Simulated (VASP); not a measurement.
Calculation: AM05 GGA, VASP's PBE PAW potentials (set 64) (plane waves; VASP 6.6.1).

The input files of a VASP run:

File POSCAR:
```
ZrSe2
1.0
  1.8935712141  -3.2797617767   0.0000000000
  1.8935712141   3.2797617767   0.0000000000
  0.0000000000   0.0000000000   6.5771031352
Zr Se
1 2
Cart
  1.8935712141  -3.2797617767   0.0000000000
  1.8935712141   1.0932561121   1.5912294101
  1.8935712141  -1.0932561121   4.9858737251
```

**INCAR**
```
! general
SYSTEM  = ZrSe2
PREC    = Accurate
ENCUT   = 520
LREAL   = .FALSE.   ! projection in real space or not
LASPH   = .TRUE.   ! aspherical one-centre terms

! electronic loop
EDIFF   = 1E-7
NELM    = 100
ALGO    = Normal
LMAXMIX = 4

! smearing
ISMEAR  = 0
SIGMA   = 0.05   ! width (eV)

! functional
GGA     = AM   ! AM05

! ions
IBRION  = 2
NSW     = 30
ISIF    = 4   ! ions and shape, fixed volume
EDIFFG  = -0.01   ! ionic stop

! output
LWAVE   = .FALSE.
LCHARG  = .FALSE.
```

KPOINTS:
```
K-points
0
Gamma
7 7 4
0 0 0
```

POTCAR, in this order: Zr_sv Se (PBE.64 set). Program: vasp_std.

The run wrote:

**OUTCAR**
```
 ion  position               nearest neighbor table
   1  0.000  0.000  0.000-   2 2.70   3 2.70   3 2.70   2 2.70   3 2.70   2 2.70
   2  0.333  0.667  0.242-   1 2.70   1 2.70   1 2.70
   3  0.667  0.333  0.758-   1 2.70   1 2.70   1 2.70
  LATTYP: Found a hexagonal cell.
 ALAT       =     3.7871426240
 C/A-ratio  =     1.7366927492
 Subroutine PRICEL returns:
 Original cell was already a primitive cell.
 Subroutine GETGRP returns: Found 12 space group operations
The static configuration has the point symmetry D_3d.
The dynamic configuration has the point symmetry D_3d.
 Subroutine INISYM returns: Found 12 space group operations
 Subroutine IBZKPT returns following result:
 Found     28 irreducible k-points:

 Following reciprocal coordinates:
            Coordinates               Weight
  0.000000  0.000000  0.000000      1.000000
  0.142857  0.000000  0.000000      6.000000
  0.285714  0.000000  0.000000      6.000000
  0.428571 -0.000000  0.000000      6.000000
  0.142857  0.142857  0.000000      6.000000
  0.285714  0.142857  0.000000     12.000000
  0.428571  0.142857  0.000000      6.000000
  0.285714  0.285714  0.000000      6.000000
  0.000000  0.000000  0.250000      2.000000
  0.142857  0.000000  0.250000      6.000000
  0.000000  0.142857  0.250000      6.000000
  0.285714  0.000000  0.250000      6.000000
  0.000000  0.285714  0.250000      6.000000
  0.428571 -0.000000  0.250000      6.000000
 -0.000000  0.428571  0.250000      6.000000
  0.142857  0.142857  0.250000     12.000000
  0.285714  0.142857  0.250000     12.000000
 -0.142857  0.428571  0.250000     12.000000
  0.428571  0.142857  0.250000     12.000000
  0.285714  0.285714  0.250000     12.000000
  0.000000  0.000000  0.500000      1.000000
  0.142857  0.000000  0.500000      6.000000
...
```

File OSZICAR:
```
       N       E                     dE             d eps       ncg     rms          rms(c)
DAV:   1     0.173614467171E+03    0.17361E+03   -0.11576E+04   896   0.135E+03
DAV:   2    -0.110857330074E+02   -0.18470E+03   -0.18311E+03  1168   0.303E+02
DAV:   3    -0.214802605384E+02   -0.10395E+02   -0.10382E+02  1680   0.666E+01
DAV:   4    -0.216650776770E+02   -0.18482E+00   -0.18479E+00  1096   0.810E+00
DAV:   5    -0.216695692629E+02   -0.44916E-02   -0.44914E-02  1488   0.941E-01    0.135E+01
DAV:   6    -0.200905751653E+02    0.15790E+01   -0.75261E+00  1080   0.143E+01    0.549E+00
DAV:   7    -0.200130958082E+02    0.77479E-01   -0.50024E-01  1168   0.422E+00    0.252E+00
DAV:   8    -0.200051201095E+02    0.79757E-02   -0.97909E-02  1248   0.197E+00    0.494E-01
DAV:   9    -0.200062457966E+02   -0.11257E-02   -0.90156E-03  1192   0.754E-01    0.221E-01
DAV:  10    -0.200065528234E+02   -0.30703E-03   -0.12056E-03  1336   0.281E-01    0.757E-02
DAV:  11    -0.200065695983E+02   -0.16775E-04   -0.75916E-05  1120   0.613E-02    0.233E-02
DAV:  12    -0.200066065406E+02   -0.36942E-04   -0.71509E-05  1080   0.515E-02    0.102E-02
DAV:  13    -0.200066105276E+02   -0.39870E-05   -0.33148E-06  1240   0.109E-02    0.321E-03
DAV:  14    -0.200066121918E+02   -0.16642E-05   -0.31291E-06  1072   0.108E-02    0.115E-03
DAV:  15    -0.200066121698E+02    0.22017E-07   -0.13902E-07  1056   0.224E-03
   1 F= -.20006612E+02 E0= -.20006612E+02  d E =-.200066E+02
       N       E                     dE             d eps       ncg     rms          rms(c)
DAV:   1    -0.200149377008E+02   -0.83255E-02   -0.55458E-01   896   0.419E+00    0.436E-01
DAV:   2    -0.200152685977E+02   -0.33090E-03   -0.23985E-02  1000   0.855E-01    0.179E-01
DAV:   3    -0.200150841111E+02    0.18449E-03   -0.65115E-04  1344   0.165E-01    0.107E-01
DAV:   4    -0.200150425419E+02    0.41569E-04   -0.34859E-04  1072   0.115E-01    0.174E-02
DAV:   5    -0.200150397617E+02    0.27802E-05   -0.29110E-05  1112   0.328E-02    0.953E-03
DAV:   6    -0.200150405133E+02   -0.75160E-06   -0.86562E-06  1072   0.167E-02    0.594E-03
DAV:   7    -0.200150406445E+02   -0.13126E-06   -0.13634E-06  1160   0.716E-03    0.115E-03
DAV:   8    -0.200150406822E+02   -0.37726E-07   -0.16436E-07   808   0.284E-03
   2 F= -.20015041E+02 E0= -.20015041E+02  d E =-.842851E-02
       N       E                     dE             d eps       ncg     rms          rms(c)
DAV:   1    -0.200201321920E+02   -0.50915E-02   -0.13696E+00   896   0.658E+00    0.703E-01
DAV:   2    -0.200209355774E+02   -0.80339E-03   -0.59100E-02  1000   0.134E+00    0.289E-01
DAV:   3    -0.200204659854E+02    0.46959E-03   -0.16305E-03  1320   0.260E-01    0.174E-01
DAV:   4    -0.200203572508E+02    0.10873E-03   -0.88768E-04  1032   0.183E-01    0.275E-02
DAV:   5    -0.200203500603E+02    0.71904E-05   -0.72397E-05  1104   0.521E-02    0.150E-02
DAV:   6    -0.200203516235E+02   -0.15631E-05   -0.21993E-05  1080   0.266E-02    0.930E-03
DAV:   7    -0.200203518887E+02   -0.26522E-06   -0.35459E-06  1128   0.115E-02    0.179E-03
DAV:   8    -0.200203520301E+02   -0.14138E-06   -0.44081E-07  1032   0.456E-03    0.648E-04
DAV:   9    -0.200203520584E+02   -0.28344E-07   -0.35113E-08   608   0.123E-03
   3 F= -.20020352E+02 E0= -.20020352E+02  d E =-.137399E-01
       N       E                     dE             d eps       ncg     rms          rms(c)
DAV:   1    -0.200372698132E+02   -0.16918E-01   -0.78010E-01   896   0.680E+00    0.622E-01
DAV:   2    -0.200257044451E+02    0.11565E-01   -0.50208E-02  1048   0.138E+00    0.300E-01
DAV:   3    -0.200237980639E+02    0.19064E-02   -0.40101E-03  1192   0.429E-01    0.127E-01
DAV:   4    -0.200233962851E+02    0.40178E-03   -0.12070E-03  1232   0.245E-01    0.414E-02
DAV:   5    -0.200234075431E+02   -0.11258E-04   -0.18952E-04  1224   0.786E-02    0.184E-02
DAV:   6    -0.200234086734E+02   -0.11303E-05   -0.21770E-05  1152   0.266E-02    0.954E-03
DAV:   7    -0.200234118107E+02   -0.31373E-05   -0.92921E-06  1072   0.189E-02    0.259E-03
DAV:   8    -0.200234125002E+02   -0.68954E-06   -0.71652E-07  1184   0.603E-03    0.156E-03
DAV:   9    -0.200234127511E+02   -0.25087E-06   -0.44993E-07   952   0.396E-03    0.353E-04
DAV:  10    -0.200234127655E+02   -0.14381E-07   -0.28069E-08   560   0.104E-03
   4 F= -.20023413E+02 E0= -.20023413E+02  d E =-.306071E-02
       N       E                     dE             d eps       ncg     rms          rms(c)
DAV:   1    -0.200351406210E+02   -0.11728E-01   -0.60804E-01   896   0.601E+00    0.549E-01
DAV:   2    -0.200260665696E+02    0.90741E-02   -0.39643E-02  1064   0.122E+00    0.265E-01
DAV:   3    -0.200245791080E+02    0.14875E-02   -0.30929E-03  1192   0.377E-01    0.113E-01
DAV:   4    -0.200242568366E+02    0.32227E-03   -0.95316E-04  1240   0.217E-01    0.370E-02
DAV:   5    -0.200242662948E+02   -0.94582E-05   -0.14670E-04  1216   0.698E-02    0.162E-02
DAV:   6    -0.200242671641E+02   -0.86934E-06   -0.17019E-05  1176   0.235E-02    0.845E-03
DAV:   7    -0.200242697782E+02   -0.26140E-05   -0.71773E-06  1040   0.167E-02    0.228E-03
DAV:   8    -0.200242703331E+02   -0.55493E-06   -0.55655E-07  1200   0.528E-03    0.137E-03
DAV:   9    -0.200242705417E+02   -0.20858E-06   -0.35543E-07   928   0.352E-03    0.315E-04
DAV:  10    -0.200242705528E+02   -0.11113E-07   -0.22540E-08   544   0.933E-04
   5 F= -.20024271E+02 E0= -.20024270E+02  d E =-.391849E-02
```

### OUTCAR
```
------------------------ aborting loop because EDIFF is reached ----------------------------------------
  FORCE on cell =-STRESS in cart. coord.  units (eV):
  Direction    XX          YY          ZZ          XY          YZ          ZX
  --------------------------------------------------------------------------------------
  Total        0.0011557      0.0011557     -0.0074281      0.0000000     -0.0000000      0.0000000
  in kB        0.0226650      0.0226650     -0.1456794      0.0000000     -0.0000000      0.0000000
  external PRESSURE =      -0.0334498 kB  Pullay stress =       0.0000000 kB
  volume of cell :       81.69
      direct lattice vectors                 reciprocal lattice vectors
     1.873995027 -3.245854790 -0.000000000     0.266809673 -0.154042627 -0.000000000
     1.873995027  3.245854790  0.000000000     0.266809673  0.154042627  0.000000000
     0.000000000 -0.000000000  6.715232815     0.000000000 -0.000000000  0.148915165
  FREE ENERGIE OF THE ION-ELECTRON SYSTEM (eV)
  ---------------------------------------------------
  free  energy   TOTEN  =       -20.0242705528 eV

  energy  without entropy=      -20.0242704268  energy(sigma->0) =      -20.02427049

 reached required accuracy - stopping structural energy minimisation
```
(Selected blocks of OUTCAR.)

### CONTCAR
```
ZrSe2
   1.00000000000000
     1.8739950272573795   -3.2458547900450601   -0.0000000000000000
     1.8739950272573795    3.2458547900450601    0.0000000000000000
     0.0000000000000000   -0.0000000000000000    6.7152328145914186
  Zr              Se
     1     2
Direct
     0.0000000000000000    0.0000000000000000    0.0000000000000000
     0.3333330000000032    0.6666669999999968    0.2347884520436320
     0.6666669999999968    0.3333330000000032    0.7652115479563680
```

Without a dispersion term in the relaxation, distances and binding between the weakly bound layers, chains or molecules are unreliable, and so is what depends on them.

The compound is ZrSe2 in the 1T layered structure. This cell is one point of a volume scan, at 1.03 of the reference volume. Symmetry was kept, so distortions that lower it aren't found.
